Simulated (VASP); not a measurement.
All values below come from LDA (Ceperley-Alder, Perdew-Zunger), VASP's LDA PAW potentials (set 64) (plane waves; VASP).

VASP ran on this input.

KPOINTS:
```
Automatic
0
Gamma
  8 8 8
0 0 0
```

### INCAR
```
ENCUT = 520
ALGO = Normal
ISMEAR = 1   # Methfessel-Paxton
NELM = 100   # most electronic steps
LWAVE = .False.
SIGMA = 0.1
EDIFF = 1E-7
LASPH = .True.
LMAXMIX = 6   # l cut-off of mixed one-centre charges
SYSTEM = Cu3Au
ISIF = 2
PREC = Accurate
LREAL = .False.
LCHARG = .False.
```

File POSCAR:
```
Cu3Au
1.0
  3.7504033811   0.0000000000   0.0000000000
  0.0000000000   3.7504033811   0.0000000000
  0.0000000000   0.0000000000   3.7504033811
Cu Au
3 1
Direct
  0.0000000000   0.5000000000   0.5000000000
  0.5000000000   0.0000000000   0.5000000000
  0.5000000000   0.5000000000   0.0000000000
  0.0000000000   0.0000000000   0.0000000000
```

POTCAR, in this order: Cu Au (LDA.64 set). Program: vasp_std.

Output

OSZICAR:
```
       N       E                     dE             d eps       ncg     rms          rms(c)
DAV:   1     0.351630690922E+03    0.35163E+03   -0.20654E+04  1892   0.279E+03
DAV:   2     0.134121120458E+02   -0.33822E+03   -0.32927E+03  1820   0.443E+02
DAV:   3    -0.203774725693E+02   -0.33790E+02   -0.31910E+02  2316   0.180E+02
DAV:   4    -0.215893510514E+02   -0.12119E+01   -0.12024E+01  2592   0.381E+01
DAV:   5    -0.216009755351E+02   -0.11624E-01   -0.11618E-01  2628   0.350E+00    0.161E+01
DAV:   6    -0.199445763835E+02    0.16564E+01   -0.30285E+01  2100   0.127E+02    0.776E+00
DAV:   7    -0.186746359577E+02    0.12699E+01   -0.77737E+00  2200   0.937E+01    0.488E+00
DAV:   8    -0.186679029287E+02    0.67330E-02   -0.50247E-01  2520   0.849E+00    0.329E+00
DAV:   9    -0.186717381906E+02   -0.38353E-02   -0.34461E-01  2850   0.145E+01    0.213E+00
DAV:  10    -0.186366125336E+02    0.35126E-01   -0.17089E-01  2962   0.116E+01    0.174E-01
DAV:  11    -0.186377074849E+02   -0.10950E-02   -0.15952E-02  2640   0.146E+00    0.233E-01
DAV:  12    -0.186375306363E+02    0.17685E-03   -0.33245E-04  2792   0.254E-01    0.917E-02
DAV:  13    -0.186374821923E+02    0.48444E-04   -0.21723E-04  2682   0.154E-01    0.221E-02
DAV:  14    -0.186374826079E+02   -0.41563E-06   -0.16246E-05  2350   0.413E-02    0.102E-02
DAV:  15    -0.186374826538E+02   -0.45877E-07   -0.85934E-07  2392   0.156E-02
   1 F= -.18637483E+02 E0= -.18637018E+02  d E =-.139512E-02
```

**OUTCAR**
```
------------------------ aborting loop because EDIFF is reached ----------------------------------------
  FORCE on cell =-STRESS in cart. coord.  units (eV):
  Direction    XX          YY          ZZ          XY          YZ          ZX
  --------------------------------------------------------------------------------------
  Total       -3.0431043     -3.0431043     -3.0431043      0.0000000      0.0000000     -0.0000000
  in kB      -92.4258552    -92.4258552    -92.4258552      0.0000000      0.0000000     -0.0000000
  external PRESSURE =     -92.4258552 kB  Pullay stress =       0.0000000 kB
  volume of cell :       52.75
      direct lattice vectors                 reciprocal lattice vectors
     3.750403381  0.000000000  0.000000000     0.266637985  0.000000000  0.000000000
     0.000000000  3.750403381  0.000000000     0.000000000  0.266637985  0.000000000
     0.000000000  0.000000000  3.750403381     0.000000000  0.000000000  0.266637985
  FREE ENERGIE OF THE ION-ELECTRON SYSTEM (eV)
  ---------------------------------------------------
  free  energy   TOTEN  =       -18.6374826538 eV

  energy  without entropy=      -18.6360875363  energy(sigma->0) =      -18.63701761
```
(Selected blocks of OUTCAR.)

The compound is Cu3Au in the L1_2 structure. This cell is one point of a volume scan, at 1.06 of the reference volume.
